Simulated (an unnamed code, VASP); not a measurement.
# BaS (BaS (001), 8 units): VASP beside the unnamed code, part 2 of 2

One calculation is typed for both programs; each brings its own data sets. How far apart do they land? Of the first pair: The structure shown is the start of the unnamed-code relaxation below; VASP solves that cell, so the two are compared at the walk's first step.

VASP 6.6.1 and the unnamed code.

So far: The starting structure; the unnamed code: relaxation, PBE.

## 3. VASP: single point, PBE, start cell, pair 1

Level of this step: PBE; plane waves and PAW (Ba_sv, S) (VASP).

The same cell, functional, mesh and smearing now go to VASP, with its own data sets.

Lines of VASP's logs that name or quote its potential files are left out.

The input, INCAR:

```
SYSTEM = BaS
PREC = Accurate
ENCUT = 400
EDIFF = 1E-06
NELM = 120
ISMEAR = -1
SIGMA = 0.05
LREAL = .FALSE.
ALGO = Normal
GGA = PE
NBANDS = 80
LORBIT = 11
LWAVE = .FALSE.
LCHARG = .FALSE.
ISIF = 2
LDIPOL = .TRUE.
IDIPOL = 3
DIPOL = 0.5 0.5 0.295
LVHAR = .TRUE.
LASPH = .TRUE.
GGA_COMPAT = .FALSE.
EFERMI = MIDGAP
NELMDL = -8
KPAR = 4
```

The input, POSCAR:

```
BaS
1.0
    4.5184120000      0.0000000000      0.0000000000
    0.0000000000      4.5184120000      0.0000000000
    0.0000000000      0.0000000000     68.5300000000
Ba S
8 8
Direct
    0.5000000000      0.5000000000      0.1313293448
    0.0000000000      0.0000000000      0.1779512622
    0.5000000000      0.5000000000      0.2245731796
    0.0000000000      0.0000000000      0.2711950970
    0.5000000000      0.5000000000      0.3178170144
    0.0000000000      0.0000000000      0.3644389319
    0.5000000000      0.5000000000      0.4110608493
    0.0000000000      0.0000000000      0.4576827667
    0.0000000000      0.0000000000      0.1313293448
    0.5000000000      0.5000000000      0.1779512622
    0.0000000000      0.0000000000      0.2245731796
    0.5000000000      0.5000000000      0.2711950970
    0.0000000000      0.0000000000      0.3178170144
    0.5000000000      0.5000000000      0.3644389319
    0.0000000000      0.0000000000      0.4110608493
    0.5000000000      0.5000000000      0.4576827667
```

The input, KPOINTS:

```
Automatic mesh
0
Gamma
6 6 1
0 0 0
```

The projector-augmented-wave data sets are Ba_sv and S (PBE family, release 64).

On the command line:

```console
$ mpirun -np 4 vasp_std
```

Numbers of over 12 decimals in the logs are rounded to 6 here.

Output:

```text
[banner, memory and clock lines left out]
running    4 mpi-ranks, on    1 nodes
 distrk:  each k-point on    1 cores,    4 groups
 distr:  one band on    1 cores,    1 groups

 POSCAR found type information on POSCAR BaS
 POSCAR found :  2 types and      16 ions
 LDA part: xc-table for (Slater+PW92), standard interpolation
|                                                                             |
|           W    W    AA    RRRRR   N    N  II  N    N   GGGG   !!!           |
|           W    W   A  A   R    R  NN   N  II  NN   N  G    G  !!!           |
|           W    W  A    A  R    R  N N  N  II  N N  N  G       !!!           |
|           W WW W  AAAAAA  RRRRR   N  N N  II  N  N N  G  GGG   !            |
|           WW  WW  A    A  R   R   N   NN  II  N   NN  G    G                |
|           W    W  A    A  R    R  N    N  II  N    N   GGGG   !!!           |
|                                                                             |
|     One of the lattice vectors is very long (>50 A), but AMIN is rather     |
|     large. This can spoil convergence since charge sloshing might occur     |
|     along the long lattice vector. If problems with convergence are         |
|     observed, try to decrease AMIN to a smaller value (e.g. 0.01).          |
|     Note: This warning only applies if the self-consistency cycle is        |
|     used.                                                                   |
|                                                                             |

 POSCAR, INCAR and KPOINTS ok, starting setup
 FFT: planning ... GRIDC
 FFT: planning ... GRID_SOFT
 FFT: planning ... GRID
 WAVECAR not read
 entering main loop
       N       E                     dE             d eps       ncg     rms          rms(c)
DAV:   1     0.119083508445E+04    0.11908E+04   -0.41504E+04  1768   0.987E+02
DAV:   2     0.976328639345E+02   -0.10932E+04   -0.10573E+04  2288   0.253E+02
DAV:   3    -0.778208632150E+02   -0.17545E+03   -0.17425E+03  1904   0.104E+02
DAV:   4    -0.854570456457E+02   -0.76362E+01   -0.76183E+01  2160   0.251E+01
DAV:   5    -0.858107935586E+02   -0.35375E+00   -0.35363E+00  2528   0.417E+00
DAV:   6    -0.858167150610E+02   -0.59215E-02   -0.59199E-02  2264   0.689E-01
DAV:   7    -0.858169321430E+02   -0.21708E-03   -0.21704E-03  2520   0.113E-01
DAV:   8    -0.858169407241E+02   -0.85811E-05   -0.85782E-05  2320   0.214E-02    0.135E+01
DAV:   9    -0.809920327797E+02    0.48249E+01   -0.12512E+01  1872   0.789E+00    0.917E+00
DAV:  10    -0.807836434392E+02    0.20839E+00   -0.39693E+00  2144   0.425E+00    0.611E+00
DAV:  11    -0.807473253599E+02    0.36318E-01   -0.21665E-01  2056   0.135E+00    0.341E+00
DAV:  12    -0.807248640069E+02    0.22461E-01   -0.82430E-02  1904   0.954E-01    0.588E-01
DAV:  13    -0.807186556330E+02    0.62084E-02   -0.24373E-02  2128   0.364E-01    0.316E-01
DAV:  14    -0.807105151364E+02    0.81405E-02   -0.14205E-02  1896   0.323E-01    0.227E-01
[...]
DAV:  25    -0.807136317043E+02   -0.14793E-03   -0.10241E-05  1384   0.413E-03    0.354E-03
DAV:  26    -0.807136352022E+02   -0.34979E-05   -0.31454E-07  1280   0.119E-03    0.316E-03
DAV:  27    -0.807136432694E+02   -0.80672E-05   -0.97064E-08  1216   0.736E-04    0.207E-03
DAV:  28    -0.807137015161E+02   -0.58247E-04   -0.36536E-06  1296   0.185E-03    0.121E-03
DAV:  29    -0.807137101102E+02   -0.85941E-05   -0.31296E-07  1288   0.730E-04    0.110E-03
DAV:  30    -0.807137152190E+02   -0.51088E-05   -0.76606E-08  1200   0.522E-04    0.808E-04
DAV:  31    -0.807137214768E+02   -0.62578E-05   -0.18733E-07  1184   0.536E-04    0.108E-03
DAV:  32    -0.807137220329E+02   -0.55609E-06   -0.16483E-08  1208   0.318E-04
   1 F= -.80713722E+02 E0= -.80713722E+02  d E =-.765433E-09
```

From OUTCAR (step 3):

```text
ion  position               nearest neighbor table
   1  0.500  0.500  0.131-   9 3.19   9 3.19   9 3.19   9 3.19  10 3.19   2 4.52   2 4.52   2 4.52
                             2 4.52
   2  0.000  0.000  0.178-  10 3.19  10 3.19  10 3.19  10 3.19   9 3.19  11 3.19   1 4.52   1 4.52
                             1 4.52   1 4.52   3 4.52   3 4.52   3 4.52   3 4.52
   3  0.500  0.500  0.225-  11 3.19  11 3.19  11 3.19  11 3.19  12 3.19  10 3.19   4 4.52   4 4.52
                             2 4.52   4 4.52   2 4.52   2 4.52   4 4.52   2 4.52
   4  0.000  0.000  0.271-  12 3.19  12 3.19  12 3.19  12 3.19  13 3.19  11 3.19   5 4.52   5 4.52
                             5 4.52   5 4.52   3 4.52   3 4.52   3 4.52   3 4.52
   5  0.500  0.500  0.318-  13 3.19  13 3.19  13 3.19  13 3.19  12 3.19  14 3.20   4 4.52   4 4.52
                             4 4.52   4 4.52   6 4.52   6 4.52   6 4.52   6 4.52
   6  0.000  0.000  0.364-  14 3.19  14 3.19  14 3.19  14 3.19  15 3.19  13 3.20   7 4.52   7 4.52
                             7 4.52   7 4.52   5 4.52   5 4.52   5 4.52   5 4.52
   7  0.500  0.500  0.411-  15 3.19  15 3.19  15 3.19  15 3.19  16 3.19  14 3.19   8 4.52   8 4.52
                             6 4.52   8 4.52   6 4.52   6 4.52   8 4.52   6 4.52
   8  0.000  0.000  0.458-  16 3.19  16 3.19  16 3.19  16 3.19  15 3.19   7 4.52   7 4.52   7 4.52
                             7 4.52
   9  0.000  0.000  0.131-   1 3.19   1 3.19   1 3.19   1 3.19   2 3.19
  10  0.500  0.500  0.178-   2 3.19   2 3.19   2 3.19   2 3.19   1 3.19   3 3.19
  11  0.000  0.000  0.225-   3 3.19   3 3.19   3 3.19   3 3.19   4 3.19   2 3.19
  12  0.500  0.500  0.271-   4 3.19   4 3.19   4 3.19   4 3.19   5 3.19   3 3.19
  13  0.000  0.000  0.318-   5 3.19   5 3.19   5 3.19   5 3.19   4 3.19   6 3.20
  14  0.500  0.500  0.364-   6 3.19   6 3.19   6 3.19   6 3.19   7 3.19   5 3.20
  15  0.000  0.000  0.411-   7 3.19   7 3.19   7 3.19   7 3.19   8 3.19   6 3.19
  16  0.500  0.500  0.458-   8 3.19   8 3.19   8 3.19   8 3.19   7 3.19

  LATTYP: Found a simple tetragonal cell.
 ALAT       =     4.5184120000
 C/A-ratio  =    15.1668329493

 Subroutine GETGRP returns: Found 16 space group operations
 (whereof  8 operations were pure point group operations)

The static configuration has the point symmetry C_4v.
 The point group associated with its full space group is D_4h.

 Found     10 irreducible k-points:

   k-points           NKPTS =     10   k-points in BZ     NKDIM =     10   number of bands    NBANDS=     80

   dimension x,y,z NGX =    30 NGY =   30 NGZ =  448
   dimension x,y,z NGXF=    60 NGYF=   60 NGZF=  896

   ENCUT  =  400.0 eV  29.40 Ry    5.42 a.u.   7.37  7.37111.76*2*pi/ulx,y,z

   NELECT =     128.0000    total number of electrons

 k-points in reciprocal lattice and weights: Automatic mesh
   0.00000000  0.00000000  0.00000000       0.028
   0.16666667  0.00000000  0.00000000       0.111
   0.33333333  0.00000000  0.00000000       0.111
   0.50000000  0.00000000  0.00000000       0.056
   0.16666667  0.16666667  0.00000000       0.111
   0.33333333  0.16666667  0.00000000       0.222
   0.50000000  0.16666667  0.00000000       0.111
   0.33333333  0.33333333  0.00000000       0.111
   0.50000000  0.33333333  0.00000000       0.111
   0.50000000  0.50000000  0.00000000       0.028

 dipolmoment           0.000000      0.000000      0.000000 electrons x Angstroem

 average (electrostatic) potential at core
       1 -40.7176       2 -40.2872       3 -40.3646       4 -40.3553       5 -40.3553
       6 -40.3646       7 -40.2872       8 -40.7175       9 -91.0695      10 -91.3221
      11 -91.2999      12 -91.3053      13 -91.3053      14 -91.2999      15 -91.3221
      16 -91.0695

 E-fermi :  -0.9842

 k-point     1 :       0.0000    0.0000    0.0000
  band No.  band energies     occupation
    ...
     60      -2.2011      2.00000
     61      -1.9969      2.00000
     62      -1.9969      2.00000
     63      -1.9962      2.00000
     64      -1.9962      2.00000
     65      -0.0186      0.00000
     66       0.1046      0.00000
     67       0.2861      0.00000
     68       0.5159      0.00000
     69       0.7989      0.00000
    ...

 k-point     2 :       0.1667    0.0000    0.0000
  band No.  band energies     occupation
    ...
     60      -2.4951      2.00000
     61      -2.4100      2.00000
     62      -2.2963      2.00000
     63      -2.2903      2.00000
     64      -2.2900      2.00000
     65       0.5513      0.00000
     66       0.6644      0.00000
     67       0.8299      0.00000
     68       1.0357      0.00000
     69       1.1940      0.00000
    ...

 k-point     3 :       0.3333    0.0000    0.0000
  band No.  band energies     occupation
    ...
     60      -2.7617      2.00000
     61      -2.7617      2.00000
     62      -2.7217      2.00000
     63      -2.5226      2.00000
     64      -2.4541      2.00000
     65       1.6608      0.00000
     66       1.6802      0.00000
     67       1.9059      0.00000
     68       1.9297      0.00000
     69       1.9957      0.00000
    ...

  Total        2.2558356      2.2558356      2.4474215      0.0000000      0.0000000      0.0000000
  in kB        2.5832453      2.5832453      2.8026377      0.0000000      0.0000000      0.0000000
  external PRESSURE =       2.6563761 kB  Pullay stress =       0.0000000 kB

  energy-cutoff  :      400.00
  volume of cell :     1399.11
      direct lattice vectors                 reciprocal lattice vectors
     4.518412000  0.000000000  0.000000000     0.221316693  0.000000000  0.000000000
     0.000000000  4.518412000  0.000000000     0.000000000  0.221316693  0.000000000
     0.000000000  0.000000000 68.530000000     0.000000000  0.000000000  0.014592149

 POSITION                                       TOTAL-FORCE (eV/Angst)
 -----------------------------------------------------------------------------------
      2.25921      2.25921      9.00000         0.000000      0.000000      0.074149
      0.00000      0.00000     12.19500         0.000000      0.000000     -0.104901
      2.25921      2.25921     15.39000         0.000000     -0.000000     -0.000620
      0.00000      0.00000     18.58500        -0.000000     -0.000000     -0.001765
      2.25921      2.25921     21.78000         0.000000      0.000000      0.001765
      0.00000      0.00000     24.97500         0.000000      0.000000      0.000620
      2.25921      2.25921     28.17000        -0.000000     -0.000000      0.104901
      0.00000      0.00000     31.36500         0.000000     -0.000000     -0.074149
      0.00000      0.00000      9.00000         0.000000      0.000000     -0.013852
      2.25921      2.25921     12.19500        -0.000000      0.000000     -0.147015
      0.00000      0.00000     15.39000        -0.000000      0.000000      0.018772
      2.25921      2.25921     18.58500         0.000000     -0.000000     -0.003921
      0.00000      0.00000     21.78000         0.000000      0.000000      0.003921
      2.25921      2.25921     24.97500         0.000000     -0.000000     -0.018772
      0.00000      0.00000     28.17000         0.000000      0.000000      0.147015
      2.25921      2.25921     31.36500         0.000000      0.000000      0.013852
 -----------------------------------------------------------------------------------
    total drift:                                0.000000      0.000000      0.000101

  FREE ENERGIE OF THE ION-ELECTRON SYSTEM (eV)
  ---------------------------------------------------
  free  energy   TOTEN  =       -80.7137220329 eV

  energy  without entropy=      -80.7137220321  energy(sigma->0) =      -80.71372203

 vacuum level on the upper side and lower side of the slab         2.146         2.146

 total charge
# of ion       s       p       d       tot
------------------------------------------
    1        2.008   5.609   0.263   7.880
    2        2.011   5.620   0.278   7.908
    3        2.010   5.619   0.277   7.906
    4        2.010   5.620   0.277   7.907
    5        2.010   5.620   0.277   7.907
    6        2.010   5.619   0.277   7.906
    7        2.011   5.620   0.278   7.908
    8        2.008   5.609   0.263   7.880
    9        1.322   2.406   0.000   3.728
   10        1.321   2.427   0.000   3.748
   11        1.321   2.428   0.000   3.749
   12        1.321   2.428   0.000   3.749
   13        1.321   2.428   0.000   3.749
   14        1.321   2.428   0.000   3.749
   15        1.321   2.427   0.000   3.748
   16        1.322   2.406   0.000   3.728
--------------------------------------------------
tot         26.649  64.314   2.189  93.152

[... 3 further parts left out ...]
```

Harder data sets than Ba_sv exist (the GW ones), and pressures, volumes and forces can shift noticeably with them.

## 4. Side by side

Known differences besides the potentials themselves: the unnamed code cuts the interaction across the vacuum, VASP repeats the sheet with a dipole correction (LDIPOL); the cutoff is 420 eV in the unnamed code and 400 eV in VASP. Total energies have different zeros and are not compared.

Forces on 8 of the 16 atoms, those with the largest forces and the largest differences (eV/Å; atoms numbered as in POSCAR):

```csv
atom,"unnamed code x, y, z","VASP x, y, z"
Ba1,"0.000, 0.000, 0.106","0.000, 0.000, 0.074"
Ba2,"0.000, 0.000, -0.100","0.000, 0.000, -0.105"
Ba7,"0.000, 0.000, 0.100","0.000, 0.000, 0.105"
Ba8,"0.000, 0.000, -0.106","0.000, 0.000, -0.074"
S9,"0.000, 0.000, 0.024","0.000, 0.000, -0.014"
S10,"0.000, 0.000, -0.142","0.000, 0.000, -0.147"
S15,"0.000, 0.000, 0.142","0.000, 0.000, 0.147"
S16,"0.000, 0.000, -0.024","0.000, 0.000, 0.014"
```

The forces differ by 10 meV/Å r.m.s., which is 25.2 % of the r.m.s. force of 0.040 eV/Å (both taken over all components). Where the cell holds vacuum, a pressure given here is an average over it and none of the material.

## 5. The unnamed code: relaxation, PBE

This run makes the geometry at which the two programs are then compared.

The structure compared here is the end of the unnamed-code relaxation.

This is the run of step 2 again, met here at its other cell.

## 6. VASP: single point, PBE, relaxed cell, pair 2

The same cell, functional, mesh and smearing now go to VASP, with its own data sets.

INCAR is that of step 3.

The input, POSCAR:

```
BaS
1.0
    4.5203595212      0.0000000000      0.0000000000
    0.0000000000      4.5203595212      0.0000000000
    0.0000000000      0.0000000000     68.5299999930
Ba S
8 8
Direct
    0.5000000000      0.5000000000      0.1309119042
    0.0000000000      0.0000000000      0.1769011138
    0.5000000000      0.5000000000      0.2239951655
    0.0000000000      0.0000000000      0.2710162639
    0.5000000000      0.5000000000      0.3179958476
    0.0000000000      0.0000000000      0.3650169461
    0.5000000000      0.5000000000      0.4121109977
    0.0000000000      0.0000000000      0.4581002073
    0.0000000000      0.0000000000      0.1308296930
    0.5000000000      0.5000000000      0.1767430929
    0.0000000000      0.0000000000      0.2240871867
    0.5000000000      0.5000000000      0.2709684850
    0.0000000000      0.0000000000      0.3180436266
    0.5000000000      0.5000000000      0.3649249248
    0.0000000000      0.0000000000      0.4122690186
    0.5000000000      0.5000000000      0.4581824185
```

KPOINTS is that of step 3.

On the command line:

```console
$ mpirun -np 4 vasp_std
```

Output:

```text
[banner, memory and clock lines left out]
running    4 mpi-ranks, on    1 nodes
[...]
LDA part: xc-table for (Slater+PW92), standard interpolation
 [... a notice as in an earlier step ...]

 POSCAR, INCAR and KPOINTS ok, starting setup
[...]
entering main loop
       N       E                     dE             d eps       ncg     rms          rms(c)
DAV:   1     0.120030469293E+04    0.12003E+04   -0.41444E+04  1776   0.987E+02
DAV:   2     0.973939581113E+02   -0.11029E+04   -0.10699E+04  2320   0.253E+02
DAV:   3    -0.778658643642E+02   -0.17526E+03   -0.17399E+03  1896   0.104E+02
DAV:   4    -0.855314675906E+02   -0.76656E+01   -0.76490E+01  2160   0.248E+01
[...]
DAV:  31    -0.807349003483E+02   -0.16862E-05   -0.22662E-08  1224   0.281E-04    0.414E-04
DAV:  32    -0.807349045633E+02   -0.42149E-05   -0.77410E-08  1144   0.417E-04    0.173E-04
DAV:  33    -0.807349049627E+02   -0.39945E-06   -0.15233E-08  1176   0.233E-04
   1 F= -.80734905E+02 E0= -.80734905E+02  d E =-.743494E-09
```

From OUTCAR (step 6):

```text
  Total        2.0057528      2.0057528      1.5849448      0.0000000      0.0000000      0.0000000
  in kB        2.2948870      2.2948870      1.8134185      0.0000000      0.0000000      0.0000000
  external PRESSURE =       2.1343975 kB  Pullay stress =       0.0000000 kB

 POSITION                                       TOTAL-FORCE (eV/Angst)
 -----------------------------------------------------------------------------------
      2.26018      2.26018      8.97139        -0.000000      0.000000     -0.038542
      0.00000      0.00000     12.12303        -0.000000      0.000000      0.008334
      2.26018      2.26018     15.35039         0.000000     -0.000000     -0.001869
      0.00000      0.00000     18.57274         0.000000      0.000000     -0.000325
      2.26018      2.26018     21.79226        -0.000000     -0.000000      0.000325
      0.00000      0.00000     25.01461        -0.000000      0.000000      0.001869
      2.26018      2.26018     28.24197         0.000000      0.000000     -0.008334
      0.00000      0.00000     31.39361        -0.000000     -0.000000      0.038542
      0.00000      0.00000      8.96576        -0.000000     -0.000000     -0.044572
      2.26018      2.26018     12.11220        -0.000000     -0.000000      0.005328
      0.00000      0.00000     15.35669        -0.000000      0.000000      0.000328
      2.26018      2.26018     18.56947        -0.000000      0.000000     -0.000577
      0.00000      0.00000     21.79553        -0.000000     -0.000000      0.000577
      2.26018      2.26018     25.00831        -0.000000      0.000000     -0.000328
      0.00000      0.00000     28.25280        -0.000000      0.000000     -0.005328
      2.26018      2.26018     31.39924        -0.000000      0.000000      0.044572
 -----------------------------------------------------------------------------------
    total drift:                                0.000000      0.000000     -0.000088

  FREE ENERGIE OF THE ION-ELECTRON SYSTEM (eV)
  ---------------------------------------------------
  free  energy   TOTEN  =       -80.7349049627 eV

  energy  without entropy=      -80.7349049620  energy(sigma->0) =      -80.73490496

[... 1 part as in an earlier step ...]

[... 2 further parts left out ...]
[key lines of the parts left out:]
E-fermi :  -0.9929
```

## 7. Side by side

Compared:

```csv
quantity,unnamed code,VASP,difference
gap on the k mesh (eV),2.076,1.983,+0.093
```

The largest component of a force difference here is 44 meV/Å. A gap on the mesh is an upper bound, since the band edges may lie between its points. Where the cell holds vacuum, a pressure given here is an average over it and none of the material.

## 8. Summary of results

| Property | Result |
| --- | --- |
| r.m.s. force difference (single point, PBE, start cell, pair 1) | 10 meV/Å |
| r.m.s. force difference (single point, PBE, relaxed cell, pair 2) | 12 meV/Å |
| difference in gap on the k mesh (single point, PBE, relaxed cell, pair 2) | 0.093 eV |

In words: The difference in gap on the k mesh is 0.093 eV (single point, PBE, relaxed cell, pair 2), beyond the 0.08 eV picked in this series as the mark of a large difference. By the marks of this series, far apart in the single point, PBE, relaxed cell, pair 2 pair: the r.m.s. force difference, 12 meV/Å and the difference in gap on the k mesh, 0.093 eV. What causes the difference of the single point, PBE, relaxed cell, pair 2 pair stays open here. How closely two codes agree says nothing of how well the functional describes the real material.

[Lines on the potential files, build, host, timing and source positions are cut from VASP's logs without a mark.]

[Logs are printed without paths, hosts, clocks, repeated set-up lines and the standing remarks that a program may print on its own settings, such as how far it seeks lower states.]

[Hosts, paths, dates, database ids (printed as entryN), source tags and the programs' standing remarks are cut or masked in the printed files.]

[VASP runs that did not converge can be left out without a line of their own.]
